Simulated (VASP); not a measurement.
Given:

```
CELL_PARAMETERS angstrom
      0.00000     3.29175     3.29175
      3.29175     0.00000     3.29175
      3.29175     3.29175     0.00000
ATOMIC_POSITIONS crystal
  Mg 0.25000 0.25000 0.25000
  Mg 0.75000 0.75000 0.75000
  Sn 0.00000 0.00000 0.00000
```

Method: LDA (Ceperley-Alder, Perdew-Zunger), VASP's LDA PAW potentials (set 64) (plane waves; VASP). Settings: 520 eV cut-off, 10×10×10 Γ-centred mesh, first-order Methfessel-Paxton smearing of 0.10 eV, potentials Mg Sn_d.

Q: Give the stress tensor in GPa (positive for a compressed cell).

A: 
```
1.52  0.00  0.00
0.00  1.52  0.00
0.00  0.00  1.52
```
The pressure is its mean diagonal, 1.52 GPa.

The compound is Mg2Sn in the antifluorite structure. This cell is one point of a volume scan, at 0.97 of the reference volume.
